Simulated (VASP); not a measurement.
These are PBE GGA, VASP's PBE PAW potentials (set 64) (plane waves; VASP 6.6.1) values and carry that method's errors.

VASP input:

### INCAR
```
ALGO  =  Normal
EDIFF  =  1E-6
EDIFFG  =  -0.02
ENCUT  =  500
GGA  =  PE
IBRION  =  2
ISIF  =  3
ISMEAR  =  1
LASPH  =  .TRUE.
LCHARG  =  .FALSE.
LMAXMIX  =  6
LREAL  =  .FALSE.
LWAVE  =  .FALSE.
NELM  =  100
NSW  =  40
PREC  =  Accurate
PSTRESS  =  300
SIGMA  =  0.1
SYSTEM  =  PtSe2
```

**POSCAR**
```
PtSe2
1.0
  1.8263439587  -3.1633299452   0.0000000000
  1.8263439587   3.1633299452   0.0000000000
  0.0000000000   0.0000000000   4.2437496513
Pt Se
1 2
Cartesian
  0.0000000000   0.0000000000   0.0000000000
  1.8263439587   1.0544454240   1.2373989955
  1.8263439587  -1.0544454240   3.0063506558
```

KPOINTS:
```
Regular mesh
0
Gamma
  10 10 7
```

POTCAR, in this order: Pt Se (PBE.64 set). Program: vasp_std.

Without a dispersion term in the relaxation, distances and binding between the weakly bound layers, chains or molecules are unreliable, and so is what depends on them. Unless said otherwise, spin-orbit coupling is left out, though it shifts the bands of the heavy elements here.

Task: Predict the energy per atom (σ→0) and band gap (on the k-mesh).

Result: 
| Item | Result |
|---|---|
| energy per atom (σ→0) | -4.424 eV/atom |
| band gap (on the k-mesh) | none (metal, semimetal or under 0.01 eV) |

**OSZICAR**
```
...
DAV:   6    -0.133995494658E+02    0.49842E+00   -0.39602E+00  2449   0.190E+01    0.912E+00
DAV:   7    -0.132934373264E+02    0.10611E+00   -0.66685E-01  2435   0.863E+00    0.475E+00
DAV:   8    -0.132730508964E+02    0.20386E-01   -0.40173E-02  2764   0.185E+00    0.663E-01
DAV:   9    -0.132712975387E+02    0.17534E-02   -0.77007E-03  2722   0.874E-01    0.117E-01
DAV:  10    -0.132713926475E+02   -0.95109E-04   -0.78634E-04  2946   0.230E-01    0.535E-02
DAV:  11    -0.132713971638E+02   -0.45163E-05   -0.50733E-05  2848   0.611E-02    0.278E-02
DAV:  12    -0.132713974382E+02   -0.27442E-06   -0.88233E-06  2771   0.287E-02
   1 F= -.40898160E+01 E0= -.40896903E+01  d E =-.408982E+01
```

The compound is PtSe2 in the 1T layered structure. It was relaxed first under an external pressure of 30 GPa. F and E0 in the last line of OSZICAR include the pressure-volume term, which the energy per atom leaves out.
